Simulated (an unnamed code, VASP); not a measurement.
# Cross-check of GaP between VASP and the unnamed code

Aim: how closely do two programs agree when they are given the same cell, functional and k mesh? The cell is generated by rule, not measured, and may not be a known phase. The structure shown is the end of the unnamed-code relaxation below.

Main program and level: unnamed code; plane waves, with VASP 6.6.1 beside it; PBEsol.

## (1) Starting point

Symmetry: I-4m2, No. 119, tetragonal system. Conventional cell: a = 3.896 Å, b = 3.896 Å, c = 5.370 Å, α = 90.00°, β = 90.00°, γ = 90.00°. Nearest to Ga lie 4 P at 2.37 Å. P has 4 Ga at 2.37 Å nearest. Farther neighbours are not listed.

Structure file:

```cif
data_structure
_symmetry_space_group_name_H-M 'P 1'
_symmetry_Int_Tables_number 1
_cell_length_a 3.8960
_cell_length_b 3.8960
_cell_length_c 5.3696
_cell_angle_alpha 90.000
_cell_angle_beta 90.000
_cell_angle_gamma 90.000
_cell_volume 81.50
loop_
_atom_site_label
_atom_site_type_symbol
_atom_site_fract_x
_atom_site_fract_y
_atom_site_fract_z
_atom_site_occupancy
Ga1 Ga 0.00000 0.00000 0.00000 1
Ga2 Ga 0.50000 0.50000 0.50000 1
P3 P 0.50000 0.00000 0.25000 1
P4 P 0.00000 0.50000 0.75000 1
```

## (2) the unnamed code: relaxation, PBEsol

The unnamed code runs on its default PAW (the set named soft_2) files.

This run makes the geometry at which the two programs are then compared.

input.yaml reads:

```yaml
crystal:
  lattice:
    - [3.896, 0.0, 0.0]
    - [0.0, 3.896, 0.0]
    - [0.0, 0.0, 5.5101567727]
  atoms:
    - { symbol: Ga, position: [0.0, 0.0, 0.0] }
    - { symbol: P, position: [0.5, 0.0, 0.25] }
    - { symbol: Ga, position: [0.5, 0.5, 0.5] }
    - { symbol: P, position: [0.0, 0.5, 0.75] }
kpoints:
  mp_grid: { grid: [6, 6, 4] }
scf:
  occupations: { method: fixed }
  max_iter: 120
hamiltonian:
  xc: pbesol
output: {}
relax:
  f_tol: 0.01
  max_steps: 40
  cell: { fix: [a, b, angles] }
```

Launch:

```console
dft run input.yaml --threads 4 --pin off --max-ram 10240MiB --backend cpu --events-out ev --progress --plain --runs-dir out
```

Numbers of over 12 decimals in the logs are rounded to 6 here.

What it wrote:

```text
Engine: dft, aarch64-unknown-linux-gnu
Pseudopotentials: kind: paw
Pseudopotential: Ga, paw, valence charge 13, recommended cutoff 420 eV (normal), Ga.paw
Pseudopotential: P, paw, valence charge 5, recommended cutoff 420 eV (normal), P.paw
Functional definition: PBEsol
  exchange = pbesol_x
  correlation = pbesol_c
Crystal: 4 atoms, lattice volume = 83.638 Å³
Basis set: ecut = 420 eV, 1659 PW (Γ), exchange–correlation on 54×54×80 points (8 copies of the dense FFT grid, shifted against one another)
Bands: 22, of which v1, the nominal top of the filled ones, is band 18 counted from 1 (17 counted from 0)
Symmetry: 16 space group operations
Space group: I-4m2 (ITA 119), of the structure as read, at distance tolerance 4.4e-5 Å
k-points: 30 of 144 (time reversal used)
Non-local potential: Ga, projectors of the file, l = 0: 2, l = 1: 2, l = 2: 3, l = 3: 1
Non-local potential: P, projectors of the file, l = 0: 2, l = 1: 2, l = 2: 2
PAW form: soft (Blöchl's): semilocal exchange-correlation on the pseudo side does not see the compensation charge
PAW frozen core: Ga, regenerated for the run's functional, and the local potential with it (the file was generated under x = pbe(κ = 0.804, μ = 0.219515), c = pbe(β = 0.066725))
PAW frozen core: P, regenerated for the run's functional, and the local potential with it (the file was generated under x = pbe(κ = 0.804, μ = 0.219515), c = pbe(β = 0.066725))
PAW one-centre angular grid: Ga, 590 points (default); XC on 64 Gauss nodes
PAW one-centre angular grid: P, 110 points (default); XC on 64 Gauss nodes
Initial density: superposition of atomic densities (neutral atoms: chi_scale 0, normalization atom), corrected by the library's trained network
Initial wavefunctions: pseudopotential atomic-orbital guess
Functional: x = pbesol(κ = 0.804, μ = 0.123457), c = pbesol(β = 0.046)
SCF iter   1: F=—  HF=-8968.081798 eV  |F-HF|=—  |Δ(HF+E_count)|=         —  Δρ=4.47e-3  dr2=2.74e-2  ethr=1.77e-3  ⟨swp⟩=5.2  Hψ=2758  notcnv=0  defer=54
preconditioner: auto → Resta (q_TF=auto, 2.371 Å⁻¹)  ε∞=4.1  [insulator: Δε(μ)=1.442 eV  Ē_g=13.728 eV  n_scr=20 (ndim 8)  ℏωp=24.4 eV  f_vac=0.018  ε∞_Penn≈4.1]
SCF iter   2: F=—  HF=-8968.072040 eV  |F-HF|=—  |Δ(HF+E_count)|=   9.76e-3  Δρ=2.16e-3  dr2=5.74e-3  ethr=7.60e-5  ⟨swp⟩=2.2  Hψ=1082  notcnv=0  defer=60
SCF iter   3: F=—  HF=-8968.071179 eV  |F-HF|=—  |Δ(HF+E_count)|=   8.61e-4  Δρ=7.82e-4  dr2=4.72e-4  ethr=1.59e-5  ⟨swp⟩=2.7  Hψ=1303  notcnv=0  defer=60
SCF iter   4: F=—  HF=-8968.071044 eV  |F-HF|=—  |Δ(HF+E_count)|=   1.35e-4  Δρ=3.17e-4  dr2=1.50e-4  ethr=1.31e-6  ⟨swp⟩=2.0  Hψ=1266  notcnv=0  defer=58
SCF iter   5: F=—  HF=-8968.071086 eV  |F-HF|=—  |Δ(HF+E_count)|=   4.22e-5  Δρ=1.14e-4  dr2=1.75e-5  ethr=4.17e-7  ⟨swp⟩=3.0  Hψ=1237  notcnv=0  defer=44
SCF iter   6: F=—  HF=-8968.071090 eV  |F-HF|=—  |Δ(HF+E_count)|=   3.97e-6  Δρ=2.02e-5  dr2=4.12e-7  ethr=4.85e-8  ⟨swp⟩=2.0  Hψ=1200  notcnv=0  defer=41
SCF iter   7: F=-8968.071091 eV  HF=-8968.071091 eV  |F-HF|=9.75e-10  |Δ(HF+E_count)|=   7.35e-7  Δρ=2.90e-6  dr2=4.24e-9  ethr=2.78e-10  ⟨swp⟩=5.1  Hψ=2400  notcnv=0
SCF 1 converged in 7 iterations: F = -8968.071091 eV  dr2 = 4.24e-9
  greatest PAW one-centre occupation: 0.994 electrons in one spin orbital (limit 2), on the Ga atom at site 2 (counted from 0), in its partial waves of l = 2
relax step   1: F+E_penalty+E_count = -8968.07109114 eV  Δ(F+E_penalty+E_count) = +0.000e0 eV  max|allowed force component| = 4.857e-17 eV/Å  Δτ_max = 0.0000 Å  P = -3.046 GPa  Ω = 83.638 Å³  fix = [a, b, alpha, beta, gamma]  reactions: a -2.992, b -2.992 GPa  (7 SCF iters, dr2 threshold 1.00e-7 eV, accepted)
[...]
relax step   2: F+E_penalty+E_count = -8968.09206396 eV  Δ(F+E_penalty+E_count) = -2.097e-2 eV  max|allowed force component| = 1.648e-16 eV/Å  Δτ_max = 0.0000 Å  P = -1.438 GPa  Ω = 81.852 Å³  energy of the carried Pulay correction = +4.153e-4 eV  fix = [a, b, alpha, beta, gamma]  reactions: a -1.900, b -1.900 GPa  (6 SCF iters, dr2 threshold 4.00e-7 eV, accepted)
[...]
relax step   3: F+E_penalty+E_count = -8968.09269078 eV  Δ(F+E_penalty+E_count) = -6.268e-4 eV  max|allowed force component| = 3.435e-16 eV/Å  Δτ_max = 0.0000 Å  P = -1.104 GPa  Ω = 81.503 Å³  energy of the carried Pulay correction = +4.973e-4 eV  fix = [a, b, alpha, beta, gamma]  reactions: a -1.663, b -1.663 GPa  (4 SCF iters, dr2 threshold 4.00e-7 eV, accepted)
[...]
relax step   4: F+E_penalty+E_count = -8968.09222004 eV  Δ(F+E_penalty+E_count) = +4.707e-4 eV  max|allowed force component| = 3.539e-16 eV/Å  Δτ_max = 0.0000 Å  P = -1.106 GPa  Ω = 81.503 Å³  fix = [a, b, alpha, beta, gamma]  reactions: a -1.664, b -1.664 GPa  stress off target by 9.41e-3 GPa on what of the cell is left free  SCF on the basis re-selected at this cell (its energy is not comparable with the rows above)  (6 SCF iters)
basis re-selected at this cell: Δ(F+E_penalty+E_count) = +4.707e-4 eV, ΔP = -0.002 GPa vs the last step (what re-selecting the basis moved, of the pressure what is left beyond the Pulay correction that the steps carried, after the strain that the cell walked since its last selection, with what the two solves' SCF thresholds leave and, on support functions, any second-order correction that the steps lacked; it is no measure of the basis error at this ecutwfc). The dense FFT grid was sized anew with the basis: this SCF ran on 27×27×36 points, the steps before it on 27×27×40, so part of this shift can come from that change (see relax.cell in the input reference). [rest of the remark cut]
SCF converged after 6 iterations
Free energy (F): -8968.092220 eV
Harris-Foulkes:  -8968.092220 eV  (|F-HF|=3.64e-12)
Internal energy: -8968.092220 eV  (E = F + TS)
E sigma→0 (E₀):  -8968.092220 eV
Fermi energy:    7.003653 eV
--- Per-component energies (eV) ---
  E_band       = -123.045044
  E_kinetic    = 371.753278
  E_local      = -4412.127027  (includes V_loc(G=0)·N_el)
  E_nonlocal   = 920.198458
  E_hartree    = 2036.440749
  E_xc         = -259.060163
  E_vxc        = -237.658964  (∫ρ·V_xc dr)
  E_paw        = -5007.475605  (= ΣΔE_a)
  E_vpaw       = -838.091972  (= ΣTr[D̂ρ^β])
  E_aug_tail   = -0.000208  (compensation charges beyond the density's cutoff)
  E_ewald      = -2619.639849
  E_core_change = 1.818148  (= ΣΔE_core)
  E_smearing   = -0.000000  (= −TS)
  E_closure    = -0.000000  (closes the sum)
  Σ components = -8968.092220   (vs F -8968.092220, Δ=0.00e0)
--- Forces (eV/Å), atoms counted from 1 ---
  atom   1  Ga    -0.00000000     0.00000000    -0.00000000
  atom   2  P      0.00000000    -0.00000000     0.00000000
  atom   3  Ga    -0.00000000     0.00000000    -0.00000000
  atom   4  P      0.00000000    -0.00000000     0.00000000
  max |Σ_I F_I| component: 2.50e-16 eV/Å
--- Stress (GPa, compression-positive) ---
       -1.664144       0.000000       0.000000
        0.000000      -1.664144       0.000000
        0.000000       0.000000       0.009406
  P = ⅓ Tr σ = -1.1063 GPa (-11.063 kbar)
--- Relaxed structure (3 steps of the walk, 3 accepted, 1 SCFs on fresh bases) ---
  F+E_penalty+E_count = -8968.09222004 eV   max|allowed force component| = 3.539e-16 eV/Å   (the final SCF, on the basis selected at the relaxed cell)
  cell:  # Å, volume = 81.5034 Å³
    - [3.896, 0.0, 0]
    - [0.0, 3.896, 0]
    - [0, 0, 5.369552]
  atoms:
    - { symbol: Ga, position: [0, 0, 0] }
    - { symbol: P, position: [0.500000, 0, 0.250000] }
    - { symbol: Ga, position: [0.500000, 0.500000, 0.500000] }
    - { symbol: P, position: [0, 0.500000, 0.750000] }
```

The job ended after 4.8 s (4 threads of Arm Neoverse V1, shared host; peak memory 0.36 GiB).

## (3) VASP: single point, PBEsol

The same cell, functional and mesh now go to VASP, with its own data sets.

Lines of VASP's logs that name or quote its potential files are left out.

INCAR reads:

```
SYSTEM = GaP
PREC = Accurate
ENCUT = 500
EDIFF = 1E-06
NELM = 120
ISMEAR = 0
SIGMA = 0.01
LREAL = .FALSE.
ALGO = Normal
GGA = PS
NBANDS = 24
LORBIT = 11
LWAVE = .FALSE.
LCHARG = .FALSE.
ISIF = 2
LASPH = .TRUE.
GGA_COMPAT = .FALSE.
EFERMI = MIDGAP
```

POSCAR reads:

```
GaP
1.0
    3.8960000000      0.0000000000      0.0000000000
    0.0000000000      3.8960000000      0.0000000000
    0.0000000000      0.0000000000      5.3695523958
Ga P
2 2
Direct
    0.0000000000      0.0000000000      0.0000000000
    0.5000000000      0.5000000000      0.5000000000
    0.5000000000      0.0000000000      0.2500000000
    0.0000000000      0.5000000000      0.7500000000
```

KPOINTS reads:

```
Automatic mesh
0
Gamma
6 6 4
0 0 0
```

Potentials, in the order of the species: Ga_d and P (PBE family, release 64).

Launch:

```console
mpirun -np 1 vasp_std
```

What it wrote:

```text
[banner, memory and clock lines left out]
running    1 mpi-ranks, on    1 nodes
 distrk:  each k-point on    1 cores,    1 groups
 distr:  one band on    1 cores,    1 groups

 POSCAR found type information on POSCAR GaP
 POSCAR found :  2 types and       4 ions
|                                                                             |
|               ----> ADVICE to this user running VASP <----                  |
|                                                                             |
|     You enforced a specific xc type in the INCAR file but a different       |
|     [... a line on the potential file left out ...]
|     I HOPE YOU KNOW WHAT YOU ARE DOING!                                     |
|                                                                             |

 LDA part: xc-table for (Slater+PW92), standard interpolation
 POSCAR, INCAR and KPOINTS ok, starting setup
 FFT: planning ... GRIDC
 FFT: planning ... GRID_SOFT
 FFT: planning ... GRID
 WAVECAR not read
 entering main loop
       N       E                     dE             d eps       ncg     rms          rms(c)
DAV:   1     0.222756584966E+03    0.22276E+03   -0.17334E+04  1488   0.215E+03
DAV:   2     0.382159379373E+01   -0.21893E+03   -0.21285E+03  1584   0.438E+02
DAV:   3    -0.197322129066E+02   -0.23554E+02   -0.23425E+02  1800   0.117E+02
DAV:   4    -0.203746582828E+02   -0.64245E+00   -0.64208E+00  1768   0.210E+01
DAV:   5    -0.203894932220E+02   -0.14835E-01   -0.14833E-01  1888   0.281E+00    0.580E+00
DAV:   6    -0.198988844624E+02    0.49061E+00   -0.92607E-01  2088   0.150E+01    0.348E+00
DAV:   7    -0.198286801594E+02    0.70204E-01   -0.35397E-01  1768   0.352E+00    0.135E+00
DAV:   8    -0.198248315172E+02    0.38486E-02   -0.62802E-02  1832   0.336E+00    0.203E-01
DAV:   9    -0.198243311549E+02    0.50036E-03   -0.90080E-03  1840   0.176E+00    0.626E-02
DAV:  10    -0.198243659531E+02   -0.34798E-04   -0.10825E-03  1872   0.364E-01    0.292E-02
DAV:  11    -0.198244346064E+02   -0.68653E-04   -0.21158E-04  1992   0.120E-01    0.245E-02
DAV:  12    -0.198244302596E+02    0.43468E-05   -0.22094E-05  1696   0.435E-02    0.204E-02
DAV:  13    -0.198244298639E+02    0.39577E-06   -0.79291E-07  1120   0.594E-03
   1 F= -.19824430E+02 E0= -.19824430E+02  d E =0.000000E+00
```

Hardware: 1 MPI rank of Intel Xeon Platinum 8375C at 2.90GHz (Ice Lake), shared host.

Parts of OUTCAR (step 3):

```text
ion  position               nearest neighbor table
   1  0.000  0.000  0.000-   3 2.37   4 2.37   4 2.37   3 2.37
   2  0.500  0.500  0.500-   3 2.37   4 2.37   3 2.37   4 2.37
   3  0.500  0.000  0.250-   1 2.37   2 2.37   2 2.37   1 2.37
   4  0.000  0.500  0.750-   1 2.37   2 2.37   1 2.37   2 2.37

  LATTYP: Found a simple tetragonal cell.
 ALAT       =     3.8960000000
 C/A-ratio  =     1.3782218675

 Subroutine GETGRP returns: Found  8 space group operations
 (whereof  8 operations were pure point group operations)

The static configuration has the point symmetry D_2d.

 Found     30 irreducible k-points:

   k-points           NKPTS =     30   k-points in BZ     NKDIM =     30   number of bands    NBANDS=     24

   dimension x,y,z NGX =    28 NGY =   28 NGZ =   40
   dimension x,y,z NGXF=    56 NGYF=   56 NGZF=   80

   ENCUT  =  500.0 eV  36.75 Ry    6.06 a.u.   7.10  7.10  9.79*2*pi/ulx,y,z

   NELECT =      36.0000    total number of electrons

 k-points in reciprocal lattice and weights: Automatic mesh
   0.00000000  0.00000000  0.00000000       0.007
   0.16666667  0.00000000  0.00000000       0.028
   0.33333333  0.00000000  0.00000000       0.028
   0.50000000  0.00000000  0.00000000       0.014
   0.16666667  0.16666667  0.00000000       0.028
   0.33333333  0.16666667  0.00000000       0.056
   0.50000000  0.16666667  0.00000000       0.028
   0.33333333  0.33333333  0.00000000       0.028
   0.50000000  0.33333333  0.00000000       0.028
[...]
0.50000000  0.33333333  0.50000000       0.028
   0.50000000  0.50000000  0.50000000       0.007

 average (electrostatic) potential at core
       1 -65.2562       2 -65.2562       3 -83.4619       4 -83.4619

 E-fermi :   5.2361

 k-point     1 :       0.0000    0.0000    0.0000
  band No.  band energies     occupation
    ...
     14       1.6951      2.00000
     15       1.6951      2.00000
     16       4.4546      2.00000
     17       4.4546      2.00000
     18       4.5922      2.00000
     19       5.9176      0.00000
     20       6.0609      0.00000
     21       6.1918      0.00000
     22       8.2972      0.00000
     23       8.3523      0.00000
    ...

 k-point     2 :       0.1667    0.0000    0.0000
  band No.  band energies     occupation
    ...
     14       0.9159      2.00000
     15       1.8890      2.00000
     16       2.7810      2.00000
     17       3.9043      2.00000
     18       4.3293      2.00000
     19       6.1884      0.00000
     20       7.1171      0.00000
     21       7.6059      0.00000
     22       8.5311      0.00000
     23       8.5734      0.00000
    ...

 k-point     3 :       0.3333    0.0000    0.0000
  band No.  band energies     occupation
    ...
     14       0.4864      2.00000
     15       0.7180      2.00000
     16       2.4298      2.00000
     17       2.4819      2.00000
     18       3.8961      2.00000
     19       6.7568      0.00000
     20       7.5850      0.00000
     21       9.2230      0.00000
     22       9.2635      0.00000
     23      10.2134      0.00000
    ...

  Total       -0.9901104     -0.9901104     -0.1317912      0.0000000      0.0000000     -0.0000000
  in kB      -19.4633787    -19.4633787     -2.5907223      0.0000000      0.0000000     -0.0000000
  external PRESSURE =     -13.8391599 kB  Pullay stress =       0.0000000 kB

  energy-cutoff  :      500.00
  volume of cell :       81.50
      direct lattice vectors                 reciprocal lattice vectors
     3.896000000  0.000000000  0.000000000     0.256673511  0.000000000  0.000000000
     0.000000000  3.896000000  0.000000000     0.000000000  0.256673511  0.000000000
     0.000000000  0.000000000  5.369552396     0.000000000  0.000000000  0.186235263

 POSITION                                       TOTAL-FORCE (eV/Angst)
 -----------------------------------------------------------------------------------
      0.00000      0.00000      0.00000        -0.000000     -0.000000     -0.000000
      1.94800      1.94800      2.68478         0.000000     -0.000000      0.000000
      1.94800      0.00000      1.34239         0.000000      0.000000     -0.000000
      0.00000      1.94800      4.02716         0.000000      0.000000     -0.000000
 -----------------------------------------------------------------------------------
    total drift:                                0.000000      0.000000      0.000000

  FREE ENERGIE OF THE ION-ELECTRON SYSTEM (eV)
  ---------------------------------------------------
  free  energy   TOTEN  =       -19.8244298639 eV

  energy  without entropy=      -19.8244298639  energy(sigma->0) =      -19.82442986

 total charge
# of ion       s       p       d       tot
------------------------------------------
    1        0.863   0.845  10.011  11.719
    2        0.863   0.845  10.011  11.719
    3        1.018   1.504   0.000   2.522
    4        1.018   1.504   0.000   2.522
--------------------------------------------------
tot          3.763   4.699  20.021  28.483

[... 3 further parts left out ...]
```

The run ends at a pressure of -1.38 GPa.

## (4) Side by side

Known differences besides the potentials themselves: fixed occupations in the unnamed code, narrow Gaussian smearing in VASP; the cutoff is 420 eV in the unnamed code and 500 eV in VASP; the unnamed code makes its cores anew for this functional, VASP keeps those of its PBE data sets; the unnamed code's pressure holds a Pulay correction, VASP's none. Total energies have different zeros and are not compared.

The two programs side by side:

```csv
quantity,unnamed code,VASP,difference
pressure (GPa),-1.11,-1.38,+0.28
gap on the k mesh (eV),1.286,1.288,-0.002
```

A gap on the mesh is an upper bound, since the band edges may lie between its points.

## (5) Summary of results

```
difference in gap on the k mesh (single point, PBEsol) : -0.0020 eV
```

In words: The difference in gap on the k mesh is -0.0020 eV (single point, PBEsol), within the 0.08 eV picked in this series as the mark of a large difference. How closely two codes agree says nothing of how well the functional describes the real material.

[Lines on the potential files, build, host, timing and source positions are cut from VASP's logs without a mark.]

[Logs are printed without paths, hosts, clocks, repeated set-up lines and the standing remarks that a program may print on its own settings, such as how far it seeks lower states.]

[Hosts, paths, dates, database ids (printed as entryN), source tags and the programs' standing remarks are cut or masked in the printed files.]

[VASP runs that did not converge can be left out without a line of their own.]
